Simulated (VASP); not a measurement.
# GdSe (Fm-3m) in VASP: single point with PBEsol+U

Aim: the single point of GdSe with PBEsol+U.

Program: VASP 6.6.1. These are calculated values, not measurements. Logs are shortened: lines on timing, memory, paths and dates and some standing lists are left out, and cuts for length are marked.

### 1 The cell of the first run

Symmetry: Fm-3m, No. 225, cubic system. The conventional cell has a = 5.771 Å, b = 5.771 Å, c = 5.771 Å, α = 90.00°, β = 90.00°, γ = 90.00°. Gd (site symmetry m-3m) has 6 Se at 2.89 Å within 3.8 Å. Within 3.8 Å of Se (site symmetry m-3m) lie 6 Gd at 2.89 Å.

### 2 Single point, PBEsol+U, collinear spin, ferromagnetic start

Contents of INCAR:

```
SYSTEM = GdSe
ALGO = Normal
EDIFF = 1E-7
ENCUT = 520
GGA = PS
ISIF = 2
ISMEAR = 0
ISPIN = 2
LASPH = .TRUE.
LCHARG = .TRUE.
LDAU = .TRUE.
LDAUJ = 0 0
LDAUL = 3 -1
LDAUPRINT = 1
LDAUTYPE = 2
LDAUU = 2 0
LELF = .TRUE.
LMAXMIX = 6
LORBIT = 11
LREAL = .FALSE.
LVHAR = .TRUE.
LWAVE = .FALSE.
MAGMOM = 7 0
NBANDS = 23
NELM = 150
PREC = Accurate
SIGMA = 0.05
```

Contents of KPOINTS:

```
k-points
0
G
  6 6 6
  0 0 0
```

Contents of POSCAR:

```
GdSe
1.0
    0.0000000000      2.8855003600      2.8855003600
    2.8855003600      0.0000000000      2.8855003600
    2.8855003600      2.8855003600      0.0000000000
Gd Se
1 1
Direct
    0.5000000000      0.5000000000      0.5000000000
    0.0000000000      0.0000000000      0.0000000000
```

Potentials or basis: VASP PAW PBE potentials, release 64 (Gd, Se).

Command:

```console
$ cat potpaw_PBE.64/Gd/POTCAR potpaw_PBE.64/Se/POTCAR > POTCAR
$ mpirun -np 1 vasp_std > vasp.out
```

OUTCAR:

```text
SYSTEM = GdSe
   EDIFF = 1E-7
   ENCUT = 520
   GGA = PS
   ISIF = 2
   ISMEAR = 0
   ISPIN = 2
   LASPH = .TRUE.
   LORBIT = 11
   LREAL = .FALSE.
   NELM = 150
   PREC = Accurate

 ion  position               nearest neighbor table
   1  0.500  0.500  0.500-   2 2.89   2 2.89   2 2.89   2 2.89   2 2.89   2 2.89
   2  0.000  0.000  0.000-   1 2.89   1 2.89   1 2.89   1 2.89   1 2.89   1 2.89

  LATTYP: Found a face centered cubic cell.
 ALAT       =     5.7710007200

  Lattice vectors:

 A1 = (   0.0000000000,   2.8855003600,   2.8855003600)
 A2 = (   2.8855003600,   0.0000000000,   2.8855003600)
 A3 = (   2.8855003600,   2.8855003600,   0.0000000000)

Analysis of symmetry for initial positions (statically):
=====================================================================
 Subroutine PRICEL returns:
 Original cell was already a primitive cell.

 Routine SETGRP: Setting up the symmetry group for a
 face centered cubic supercell.

 Subroutine GETGRP returns: Found 48 space group operations
 (whereof 48 operations were pure point group operations)
 out of a pool of 48 trial point group operations.

The static configuration has the point symmetry O_h .

Analysis of symmetry for dynamics (positions and initial velocities):
=====================================================================
 Subroutine PRICEL returns:
 Original cell was already a primitive cell.

 Routine SETGRP: Setting up the symmetry group for a
 face centered cubic supercell.

 Subroutine GETGRP returns: Found 48 space group operations
 (whereof 48 operations were pure point group operations)
 out of a pool of 48 trial point group operations.

The dynamic configuration has the point symmetry O_h .

Analysis of structural, dynamic, and magnetic symmetry:
=====================================================================
 Subroutine PRICEL returns:
 Original cell was already a primitive cell.

 Routine SETGRP: Setting up the symmetry group for a
 face centered cubic supercell.

 Subroutine GETGRP returns: Found 48 space group operations
 (whereof 48 operations were pure point group operations)
 out of a pool of 48 trial point group operations.

The overall configuration has the point symmetry O_h .

 Subroutine INISYM returns: Found 48 space group operations
 (whereof 48 operations are pure point group operations),
 and found     1 'primitive' translations

----------------------------------------------------------------------------------------

                                     Primitive cell

  volume of cell :      48.0500

  direct lattice vectors                    reciprocal lattice vectors
     0.000000000  2.885500360  2.885500360    -0.173280172  0.173280172  0.173280172
     2.885500360  0.000000000  2.885500360     0.173280172 -0.173280172  0.173280172
     2.885500360  2.885500360  0.000000000     0.173280172  0.173280172 -0.173280172

  length of vectors
     4.080713743  4.080713743  4.080713743     0.300130063  0.300130063  0.300130063

  position of ions in fractional coordinates (direct lattice)
     0.500000000  0.500000000  0.500000000
     0.000000000  0.000000000  0.000000000

  ion indices of the primitive-cell ions
   primitive index   ion index
                 1           1
                 2           2

----------------------------------------------------------------------------------------

 KPOINTS: k-points

Automatic generation of k-mesh.
 Grid dimensions read from file:
 generate k-points for:    6    6    6

 Generating k-lattice:

  Cartesian coordinates                     Fractional coordinates (reciprocal lattice)
    -0.028880029  0.028880029  0.028880029     0.166666667  0.000000000  0.000000000
     0.028880029 -0.028880029  0.028880029     0.000000000  0.166666667  0.000000000
     0.028880029  0.028880029 -0.028880029     0.000000000  0.000000000  0.166666667

  Length of vectors
     0.050021677  0.050021677  0.050021677
[... 59 lines left out ...]
   EFERMI =   0.00;   METHOD = LEGACY
   ISMEAR =     0;   SIGMA  =   0.05  broadening in eV -4-tet -1-fermi 0-gaus
   EFERMI_NEDOS =   21; number of points for ismear=-14 and -15
   IALGO  =     38    algorithm
   IMIX   =      4    mixing-type and parameters
     AMIX     =   0.40;   BMIX     =  1.00
     AMIX_MAG =   1.60;   BMIX_MAG =  1.00
  volume/ion in A,a.u.               =      24.03       162.13
  Fermi-wavevector in a.u.,A,eV,Ry     =   1.298915  2.454594 22.955485  1.687181
  Thomas-Fermi vector in A             =   2.430213
   LORBIT       =     11    0 simple, 1 ext, 2 COOP (PROOUT), +10 PAW based schemes
 LDA+U is selected, type is set to LDAUTYPE =  2
   angular momentum for each species LDAUL =     3   -1
   U (eV)           for each species LDAUU =   2.0  0.0
   J (eV)           for each species LDAUJ =   0.0  0.0
   GGA     = PS    functional components
   LHFCALC =     F    Hartree Fock is set to
   AEXX    =    0.0000 exact exchange contribution
   IVDW    =     0    specifies the selected vdW correction
   LEPSILON=     F    determine dielectric tensor
   LRPA    =     F    only Hartree local field effects (RPA)
 spin polarized calculation
 Gauss-broadening in eV      SIGMA  =   0.05
  energy-cutoff  :      520.00
  volume of cell :       48.05
 maximum number of plane-waves:      1308
   NGX = 15   NGY = 15   NGZ = 15

atom =   1  type =  1  l = 3

 onsite density matrix

spin component  1

  0.9885  0.0000  0.0003  0.0000  0.0000 -0.0000 -0.0000
  0.0000  0.9883 -0.0000  0.0000 -0.0000  0.0000 -0.0000
  0.0003 -0.0000  0.9884 -0.0000 -0.0000 -0.0000  0.0000
  0.0000  0.0000 -0.0000  0.9888  0.0000  0.0000  0.0000
  0.0000 -0.0000 -0.0000  0.0000  0.9884  0.0000 -0.0003
 -0.0000  0.0000 -0.0000  0.0000  0.0000  0.9882 -0.0000
 -0.0000 -0.0000  0.0000  0.0000 -0.0003 -0.0000  0.9885

spin component  2

  0.0166 -0.0000  0.0058  0.0000 -0.0000 -0.0000 -0.0000
 -0.0000  0.0176  0.0000 -0.0000  0.0000 -0.0000  0.0000
  0.0058  0.0000  0.0136 -0.0000 -0.0000  0.0000 -0.0000
  0.0000 -0.0000 -0.0000  0.0211  0.0000 -0.0000  0.0000
 -0.0000  0.0000 -0.0000  0.0000  0.0136 -0.0000 -0.0058
 -0.0000 -0.0000  0.0000 -0.0000 -0.0000  0.0091  0.0000
 -0.0000  0.0000 -0.0000  0.0000 -0.0058  0.0000  0.0166

 occupancies and eigenvectors

  o =  0.0091  v =  0.0000  0.0000  0.0000  0.0000  0.0000  0.0000  0.0000  0.0000 -0.0000  0.0000  0.0000  0.0004  1.0000  0.0003      0.0000  0.0000  0.0000  0.0000  0.0000  0.0000  0.0000  0.0000  0.0000  0.0000  0.0000  0.0000  0.0000  0.0000
  o =  0.0091  v =  0.0000  0.0000  0.0000  0.0000  0.0000  0.0000  0.0000  0.6124  0.0000 -0.7906 -0.0000  0.0000  0.0000  0.0000      0.0000  0.0000  0.0000  0.0000  0.0000  0.0000  0.0000  0.0000  0.0000  0.0000  0.0000  0.0000  0.0000  0.0000
  o =  0.0091  v =  0.0000  0.0000  0.0000  0.0000  0.0000  0.0000  0.0000  0.0000 -0.0000  0.0000 -0.0000  0.7906 -0.0005  0.6124      0.0000  0.0000  0.0000  0.0000  0.0000  0.0000  0.0000  0.0000  0.0000  0.0000  0.0000  0.0000  0.0000  0.0000
  o =  0.0176  v =  0.0000  0.0000  0.0000  0.0000  0.0000  0.0000  0.0000  0.0000 -1.0000  0.0000 -0.0000  0.0000 -0.0000 -0.0000      0.0000  0.0000  0.0000  0.0000  0.0000  0.0000  0.0000  0.0000  0.0000  0.0000  0.0000  0.0000  0.0000  0.0000
  o =  0.0211  v =  0.0000  0.0000  0.0000  0.0000  0.0000  0.0000  0.0000  0.0000 -0.0000 -0.0000  1.0000  0.0001 -0.0000 -0.0001      0.0000  0.0000  0.0000  0.0000  0.0000  0.0000  0.0000  0.0000  0.0000  0.0000  0.0000  0.0000  0.0000  0.0000
  o =  0.0211  v =  0.0000  0.0000  0.0000  0.0000  0.0000  0.0000  0.0000 -0.7906  0.0000 -0.6124 -0.0000  0.0000  0.0000  0.0000      0.0000  0.0000  0.0000  0.0000  0.0000  0.0000  0.0000  0.0000  0.0000  0.0000  0.0000  0.0000  0.0000  0.0000
  o =  0.0211  v =  0.0000  0.0000  0.0000  0.0000  0.0000  0.0000  0.0000  0.0000 -0.0000 -0.0000  0.0001 -0.6124  0.0000  0.7906      0.0000  0.0000  0.0000  0.0000  0.0000  0.0000  0.0000  0.0000  0.0000  0.0000  0.0000  0.0000  0.0000  0.0000
  o =  0.9882  v =  0.0000 -0.0000  0.0000  0.0000 -0.7906  0.0032 -0.6124  0.0000  0.0000  0.0000  0.0000  0.0000  0.0000  0.0000      0.0000  0.0000  0.0000  0.0000  0.0000  0.0000  0.0000  0.0000  0.0000  0.0000  0.0000  0.0000  0.0000  0.0000
  o =  0.9882  v = -0.6124  0.0000  0.7906  0.0000  0.0000 -0.0000 -0.0000  0.0000  0.0000  0.0000  0.0000  0.0000  0.0000  0.0000      0.0000  0.0000  0.0000  0.0000  0.0000  0.0000  0.0000  0.0000  0.0000  0.0000  0.0000  0.0000  0.0000  0.0000
  o =  0.9882  v =  0.0000  0.0000 -0.0000  0.0000 -0.0025 -1.0000 -0.0020  0.0000  0.0000  0.0000  0.0000  0.0000  0.0000  0.0000      0.0000  0.0000  0.0000  0.0000  0.0000  0.0000  0.0000  0.0000  0.0000  0.0000  0.0000  0.0000  0.0000  0.0000
  o =  0.9883  v =  0.0000  1.0000 -0.0000  0.0000 -0.0000  0.0000 -0.0000  0.0000  0.0000  0.0000  0.0000  0.0000  0.0000  0.0000      0.0000  0.0000  0.0000  0.0000  0.0000  0.0000  0.0000  0.0000  0.0000  0.0000  0.0000  0.0000  0.0000  0.0000
  o =  0.9888  v =  0.0000  0.0000  0.0000  0.0146 -0.6123 -0.0000  0.7905  0.0000  0.0000  0.0000  0.0000  0.0000  0.0000  0.0000      0.0000  0.0000  0.0000  0.0000  0.0000  0.0000  0.0000  0.0000  0.0000  0.0000  0.0000  0.0000  0.0000  0.0000
  o =  0.9888  v = -0.7906 -0.0000 -0.6124 -0.0000 -0.0000  0.0000  0.0000  0.0000  0.0000  0.0000  0.0000  0.0000  0.0000  0.0000      0.0000  0.0000  0.0000  0.0000  0.0000  0.0000  0.0000  0.0000  0.0000  0.0000  0.0000  0.0000  0.0000  0.0000
  o =  0.9888  v =  0.0000 -0.0000 -0.0000  0.9999  0.0090  0.0000 -0.0116  0.0000  0.0000  0.0000  0.0000  0.0000  0.0000  0.0000      0.0000  0.0000  0.0000  0.0000  0.0000  0.0000  0.0000  0.0000  0.0000  0.0000  0.0000  0.0000  0.0000  0.0000

 number of electron      23.9999991 magnetization       7.0184214

 Free energy of the ion-electron system (eV)
  ---------------------------------------------------
  ext. energy  EPLUGINS =         0.00000000
  ---------------------------------------------------
  free energy    TOTEN  =       -19.51053459 eV

  energy without entropy =      -19.50963382  energy(sigma->0) =      -19.51008421

 E-fermi :   5.5782     XC(G=0): -10.6872

 val. band max:        5.5611740234   @ k =   0.1667   0.0000   0.0000
 cond. band min:       5.6194047417   @ k =  -0.1667   0.1667   0.0000
 fundamental gap:      0.0582307183
 Fermi energy:         5.5781691512

 spin component 1

 k-point     1 :       0.0000    0.0000    0.0000
  band No.  band energies     occupation
      1     -40.4310      1.00000
      2     -17.7741      1.00000
      3     -17.7741      1.00000
      4     -17.7740      1.00000
      5      -9.4642      1.00000
      6      -1.0207      1.00000
[... 405 lines left out ...]
     22      13.0695      0.00000
     23      14.5797      0.00000
 Fermi energy:         5.5781691512

 spin component 2

 k-point     1 :       0.0000    0.0000    0.0000
  band No.  band energies     occupation
      1     -37.3248      1.00000
      2     -15.5619      1.00000
      3     -15.5619      1.00000
      4     -15.5619      1.00000
      5      -9.4255      1.00000
      6       2.4791      1.00000
[... 405 lines left out ...]
     22      13.6527      0.00000
     23      15.3103      0.00000

------------------------ aborting loop because EDIFF is reached ----------------------------------------

  FORCE on cell =-STRESS in cart. coord.  units (eV):
  Direction    XX          YY          ZZ          XY          YZ          ZX
  --------------------------------------------------------------------------------------
  -------------------------------------------------------------------------------------
  Total       -0.2693327     -0.2693327     -0.2693327     -0.0000000     -0.0000000     -0.0000000
  in kB       -8.9806200     -8.9806200     -8.9806200     -0.0000000     -0.0000000     -0.0000000
  external PRESSURE =      -8.9806200 kB  Pullay stress =       0.0000000 kB

 VOLUME and BASIS-vectors are now :
 -----------------------------------------------------------------------------
  energy-cutoff  :      520.00
  volume of cell :       48.05
      direct lattice vectors                 reciprocal lattice vectors
     0.000000000  2.885500360  2.885500360    -0.173280172  0.173280172  0.173280172
     2.885500360  0.000000000  2.885500360     0.173280172 -0.173280172  0.173280172
     2.885500360  2.885500360  0.000000000     0.173280172  0.173280172 -0.173280172

 POSITION                                       TOTAL-FORCE (eV/Angst)
 -----------------------------------------------------------------------------------
      2.88550      2.88550      2.88550        -0.000000     -0.000000     -0.000000
      0.00000      0.00000      0.00000         0.000000      0.000000      0.000000
 -----------------------------------------------------------------------------------
    total drift:                                0.000000     -0.000000      0.000000

  FREE ENERGIE OF THE ION-ELECTRON SYSTEM (eV)
  ---------------------------------------------------
  free  energy   TOTEN  =       -19.5105345881 eV

  energy  without entropy=      -19.5096338243  energy(sigma->0) =      -19.51008421

 total charge

# of ion       s       p       d       f       tot
--------------------------------------------------
    1        2.015   5.587   0.585   7.021  15.208
    2        1.432   2.469   0.044   0.000   3.945
--------------------------------------------------
tot          3.447   8.056   0.629   7.021  19.153

 magnetization (x)

# of ion       s       p       d       f       tot
--------------------------------------------------
    1       -0.006  -0.075   0.079   6.806   6.805
    2       -0.003  -0.029   0.002   0.000  -0.030
--------------------------------------------------
tot         -0.009  -0.104   0.082   6.806   6.775
```

It took 73 s on 1 thread of Intel Xeon Platinum 8375C at 2.90GHz (Ice Lake), shared host; peak memory 0.21 GiB.

What came out:

```yaml
Free_energy: -19.5105 eV
Pressure: -0.9 GPa
Net_moment: 7.02 μB per cell
Site_moments: Gd +6.80; Se -0.03 μB
Valence_electrons_inside_the_program's_atomic_spheres: Gd 15.21; Se 3.94
```

Levels at points of the mesh, in eV from the Fermi level:
Spin up:
| k point | band 13 | band 14 | band 15 | band 16 | band 17 | band 18 | band 19 | band 20 |
| --- | --- | --- | --- | --- | --- | --- | --- | --- |
| (0.00, 0.00, 0.00) | -2.66 | -2.66 | -2.66 | -0.39 | -0.39 | -0.39 | 0.44 | 0.44 |
| (0.50, 0.00, 0.00) | -6.41 | -4.93 | -4.93 | 1.98 | 2.26 | 2.26 | 2.33 | 5.96 |
| (0.50, 0.50, 0.00) | -5.12 | -3.50 | -3.50 | -2.35 | 1.63 | 2.38 | 3.26 | 3.26 |
Spin down:
| k point | band 4 | band 5 | band 6 | band 7 | band 8 | band 9 | band 10 | band 11 | band 12 | band 13 |
| --- | --- | --- | --- | --- | --- | --- | --- | --- | --- | --- |
| (0.00, 0.00, 0.00) | -21.14 | -15.00 | -3.10 | -3.10 | -3.10 | 0.19 | 0.19 | 0.19 | 0.49 | 0.80 |
| (0.50, 0.00, 0.00) | -21.17 | -13.74 | -6.65 | -4.78 | -4.78 | 0.31 | 0.57 | 0.57 | 0.69 | 0.69 |
| (0.50, 0.50, 0.00) | -21.27 | -14.49 | -4.85 | -3.64 | -3.64 | -1.93 | 0.62 | 0.65 | 0.69 | 0.69 |

Eigenvalues of the final occupation matrices:
```tsv
site	spin	trace	eigenvalues
site 1 f	1	6.92	0.99 0.99 0.99 0.99 0.99 0.99 0.99
site 1 f	2	0.11	0.01 0.01 0.01 0.02 0.02 0.02 0.02
```

Caveat: the PAW data sets were made with another functional, which shifts forces and pressure a little; spin-orbit coupling is left out, which moves the levels of the heavy elements; a cell with one magnetic atom can't hold antiferromagnetic order, which such compounds often take. The state reached can hang on the start; a lower one may exist.
